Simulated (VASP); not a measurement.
OSZICAR of a VASP run on P (relaxed from the lonsdaleite structure, space group P6_3/mmc):

File OSZICAR:
```
...
DAV:   1    -0.228106035075E+02   -0.19001E-01   -0.34683E-01   784   0.310E+00    0.466E-01
DAV:   2    -0.227992252129E+02    0.11378E-01   -0.19009E-02   916   0.811E-01    0.301E-01
DAV:   3    -0.227948849549E+02    0.43403E-02   -0.12642E-02   964   0.552E-01    0.132E-01
DAV:   4    -0.227947837712E+02    0.10118E-03   -0.79215E-04  1018   0.176E-01    0.357E-02
DAV:   5    -0.227947604759E+02    0.23295E-04   -0.13422E-04   982   0.589E-02    0.181E-02
DAV:   6    -0.227947699089E+02   -0.94330E-05   -0.12016E-05   868   0.222E-02    0.531E-03
DAV:   7    -0.227947733966E+02   -0.34877E-05   -0.50781E-06   916   0.127E-02    0.383E-03
DAV:   8    -0.227947738149E+02   -0.41828E-06   -0.28558E-07   536   0.338E-03
  12 F= -.22794774E+02 E0= -.22794958E+02  d E =-.317098E-02
       N       E                     dE             d eps       ncg     rms          rms(c)
DAV:   1    -0.227956181414E+02   -0.84474E-03   -0.14030E-02   784   0.626E-01    0.947E-02
DAV:   2    -0.227951608768E+02    0.45726E-03   -0.76903E-04   916   0.163E-01    0.610E-02
DAV:   3    -0.227949887752E+02    0.17210E-03   -0.50390E-04   952   0.110E-01    0.261E-02
DAV:   4    -0.227949870607E+02    0.17145E-05   -0.32471E-05  1018   0.355E-02    0.733E-03
DAV:   5    -0.227949877242E+02   -0.66353E-06   -0.49545E-06   952   0.115E-02
  13 F= -.22794988E+02 E0= -.22795174E+02  d E =-.338489E-02
       N       E                     dE             d eps       ncg     rms          rms(c)
DAV:   1    -0.227973325212E+02   -0.23455E-02   -0.53852E-02   784   0.121E+00    0.163E-01
DAV:   2    -0.227965224409E+02    0.81008E-03   -0.25454E-03   982   0.354E-01    0.649E-02
DAV:   3    -0.227961624046E+02    0.36004E-03   -0.84226E-04   946   0.152E-01    0.332E-02
DAV:   4    -0.227961202082E+02    0.42196E-04   -0.19954E-04  1060   0.774E-02    0.111E-02
DAV:   5    -0.227961196720E+02    0.53621E-06   -0.10774E-05   958   0.211E-02    0.631E-03
DAV:   6    -0.227961203506E+02   -0.67859E-06   -0.16543E-06   658   0.761E-03
  14 F= -.22796120E+02 E0= -.22796299E+02  d E =-.113263E-02
       N       E                     dE             d eps       ncg     rms          rms(c)
DAV:   1    -0.227974296596E+02   -0.13100E-02   -0.40924E-02   784   0.106E+00    0.141E-01
DAV:   2    -0.227968050458E+02    0.62461E-03   -0.19464E-03   982   0.309E-01    0.567E-02
DAV:   3    -0.227965291334E+02    0.27591E-03   -0.64518E-04   946   0.133E-01    0.293E-02
DAV:   4    -0.227964969070E+02    0.32226E-04   -0.15352E-04  1060   0.680E-02    0.981E-03
DAV:   5    -0.227964967201E+02    0.18693E-06   -0.85501E-06   916   0.188E-02
  15 F= -.22796497E+02 E0= -.22796670E+02  d E =-.150900E-02
       N       E                     dE             d eps       ncg     rms          rms(c)
DAV:   1    -0.227965387638E+02   -0.41857E-04   -0.15600E-03   784   0.207E-01    0.279E-02
DAV:   2    -0.227965160024E+02    0.22761E-04   -0.73888E-05  1000   0.604E-02    0.105E-02
DAV:   3    -0.227965058158E+02    0.10187E-04   -0.23466E-05   964   0.255E-02    0.552E-03
DAV:   4    -0.227965046476E+02    0.11683E-05   -0.61135E-06  1024   0.135E-02    0.198E-03
DAV:   5    -0.227965046957E+02   -0.48162E-07   -0.33942E-07   404   0.405E-03
  16 F= -.22796505E+02 E0= -.22796677E+02  d E =-.151697E-02
       N       E                     dE             d eps       ncg     rms          rms(c)
DAV:   1    -0.227968969316E+02   -0.39228E-03   -0.25066E-02   808   0.821E-01    0.826E-02
DAV:   2    -0.227969063997E+02   -0.94681E-05   -0.10525E-03  1018   0.233E-01    0.293E-02
DAV:   3    -0.227968708790E+02    0.35521E-04   -0.60328E-05   972   0.475E-02    0.228E-02
DAV:   4    -0.227968610461E+02    0.98328E-05   -0.41764E-05   940   0.329E-02    0.902E-03
DAV:   5    -0.227968611086E+02   -0.62493E-07   -0.28020E-06   848   0.112E-02
  17 F= -.22796861E+02 E0= -.22797034E+02  d E =-.356413E-03
       N       E                     dE             d eps       ncg     rms          rms(c)
DAV:   1    -0.227969011483E+02   -0.40102E-04   -0.46778E-03   808   0.355E-01    0.363E-02
DAV:   2    -0.227969035099E+02   -0.23616E-05   -0.19803E-04  1012   0.101E-01    0.129E-02
DAV:   3    -0.227968970295E+02    0.64804E-05   -0.11407E-05   956   0.207E-02    0.101E-02
DAV:   4    -0.227968952555E+02    0.17740E-05   -0.80333E-06   928   0.145E-02    0.386E-03
DAV:   5    -0.227968951769E+02    0.78670E-07   -0.48239E-07   404   0.499E-03
  18 F= -.22796895E+02 E0= -.22797068E+02  d E =-.390481E-03
       N       E                     dE             d eps       ncg     rms          rms(c)
DAV:   1    -0.227974007843E+02   -0.50553E-03   -0.11195E-02   802   0.521E-01    0.720E-02
DAV:   2    -0.227972404653E+02    0.16032E-03   -0.46089E-04   820   0.143E-01    0.384E-02
DAV:   3    -0.227971751530E+02    0.65312E-04   -0.99231E-05   838   0.515E-02    0.202E-02
DAV:   4    -0.227971608312E+02    0.14322E-04   -0.39611E-05   850   0.316E-02    0.784E-03
DAV:   5    -0.227971599151E+02    0.91610E-06   -0.20683E-06   780   0.950E-03
  19 F= -.22797160E+02 E0= -.22797332E+02  d E =-.264738E-03
       N       E                     dE             d eps       ncg     rms          rms(c)
DAV:   1    -0.227998526850E+02   -0.26919E-02   -0.10026E-01   802   0.156E+00    0.215E-01
DAV:   2    -0.227984122272E+02    0.14405E-02   -0.41124E-03   832   0.429E-01    0.115E-01
DAV:   3    -0.227978281414E+02    0.58409E-03   -0.87334E-04   838   0.153E-01    0.608E-02
DAV:   4    -0.227977024434E+02    0.12570E-03   -0.36244E-04   850   0.952E-02    0.235E-02
DAV:   5    -0.227977011528E+02    0.12906E-05   -0.20059E-05   976   0.287E-02    0.932E-03
DAV:   6    -0.227977012094E+02   -0.56596E-07   -0.26153E-06   732   0.913E-03
  20 F= -.22797701E+02 E0= -.22797874E+02  d E =-.806033E-03
       N       E                     dE             d eps       ncg     rms          rms(c)
DAV:   1    -0.228062096971E+02   -0.85085E-02   -0.39855E-01   802   0.310E+00    0.429E-01
DAV:   2    -0.228005085908E+02    0.57011E-02   -0.16236E-02   832   0.852E-01    0.230E-01
DAV:   3    -0.227981971694E+02    0.23114E-02   -0.33621E-03   844   0.299E-01    0.123E-01
DAV:   4    -0.227976801583E+02    0.51701E-03   -0.14974E-03   850   0.192E-01    0.467E-02
DAV:   5    -0.227976825624E+02   -0.24041E-05   -0.83240E-05   970   0.581E-02    0.187E-02
DAV:   6    -0.227976848482E+02   -0.22858E-05   -0.10605E-05   880   0.181E-02    0.845E-03
DAV:   7    -0.227976868449E+02   -0.19967E-05   -0.26304E-06   772   0.881E-03    0.247E-03
DAV:   8    -0.227976869720E+02   -0.12702E-06   -0.15230E-07   422   0.238E-03
  21 F= -.22797687E+02 E0= -.22797861E+02  d E =-.791795E-03
       N       E                     dE             d eps       ncg     rms          rms(c)
DAV:   1    -0.227999482076E+02   -0.22614E-02   -0.96837E-02   802   0.153E+00    0.211E-01
DAV:   2    -0.227985406391E+02    0.14076E-02   -0.40259E-03   832   0.422E-01    0.113E-01
DAV:   3    -0.227979736038E+02    0.56704E-03   -0.87756E-04   838   0.153E-01    0.587E-02
DAV:   4    -0.227978644809E+02    0.10912E-03   -0.33253E-04   850   0.919E-02    0.234E-02
DAV:   5    -0.227978697284E+02   -0.52475E-05   -0.18887E-05   976   0.278E-02    0.898E-03
DAV:   6    -0.227978713492E+02   -0.16209E-05   -0.26454E-06   734   0.910E-03    0.345E-03
DAV:   7    -0.227978717904E+02   -0.44118E-06   -0.43291E-07   556   0.397E-03
  22 F= -.22797872E+02 E0= -.22798045E+02  d E =-.976614E-03
       N       E                     dE             d eps       ncg     rms          rms(c)
DAV:   1    -0.227993161174E+02   -0.14448E-02   -0.39168E-02   784   0.972E-01    0.130E-01
DAV:   2    -0.227985379000E+02    0.77822E-03   -0.17857E-03   814   0.281E-01    0.632E-02
DAV:   3    -0.227982409795E+02    0.29692E-03   -0.64695E-04   934   0.127E-01    0.395E-02
DAV:   4    -0.227981898112E+02    0.51168E-04   -0.17376E-04  1054   0.682E-02    0.124E-02
DAV:   5    -0.227981883173E+02    0.14940E-05   -0.13827E-05   978   0.220E-02    0.592E-03
DAV:   6    -0.227981889030E+02   -0.58575E-06   -0.12264E-06   634   0.655E-03
  23 F= -.22798189E+02 E0= -.22798361E+02  d E =-.317113E-03
       N       E                     dE             d eps       ncg     rms          rms(c)
DAV:   1    -0.227993090794E+02   -0.11208E-02   -0.35348E-02   784   0.922E-01    0.123E-01
DAV:   2    -0.227986042344E+02    0.70485E-03   -0.16120E-03   814   0.267E-01    0.604E-02
DAV:   3    -0.227983358762E+02    0.26836E-03   -0.58380E-04   934   0.121E-01    0.378E-02
DAV:   4    -0.227982894840E+02    0.46392E-04   -0.15782E-04  1060   0.650E-02    0.119E-02
DAV:   5    -0.227982882469E+02    0.12370E-05   -0.12788E-05   958   0.211E-02    0.566E-03
DAV:   6    -0.227982888357E+02   -0.58876E-06   -0.11916E-06   634   0.641E-03
  24 F= -.22798289E+02 E0= -.22798460E+02  d E =-.417045E-03
       N       E                     dE             d eps       ncg     rms          rms(c)
DAV:   1    -0.227990278193E+02   -0.73957E-03   -0.50430E-02   784   0.114E+00    0.137E-01
DAV:   2    -0.227987226928E+02    0.30513E-03   -0.21780E-03   808   0.338E-01    0.498E-02
DAV:   3    -0.227985346090E+02    0.18808E-03   -0.33984E-04   964   0.103E-01    0.282E-02
DAV:   4    -0.227984967401E+02    0.37869E-04   -0.19176E-04   958   0.720E-02    0.113E-02
DAV:   5    -0.227984987858E+02   -0.20457E-05   -0.13531E-05   904   0.256E-02    0.761E-03
DAV:   6    -0.227984991151E+02   -0.32927E-06   -0.11269E-06   544   0.643E-03
  25 F= -.22798499E+02 E0= -.22798669E+02  d E =-.210279E-03
```

Problem. Which electronic solver shows in the log?

Solution. It is blocked Davidson (ALGO = Normal, or the opening steps of other solvers). The INCAR had ALGO = Normal.

Problem. Can the final energy be trusted as converged?

Solution. Only in part. The relaxation met its force criterion, but the cell grew from 85.3 to 99.1 Å^3 on a fixed plane-wave basis, so the final energy needs a fresh run at the final cell. It stopped with EDIFF = 1E-6, NELM = 100, NSW = 60 and EDIFFG = -0.02 after 25 ionic steps (PBEsol GGA, plane waves, VASP's PBE PAW potentials (set 64)). Energy and stress use the plane-wave basis of the starting cell.

The structure was generated: P was put into the lonsdaleite type (P6_3/mmc), which need not be its known phase. The relaxed cell is no longer a lonsdaleite network: it holds separate buckled layers in which each atom has three neighbours. Symmetry was kept, so distortions that lower it aren't found. The start is the result of an earlier pass.
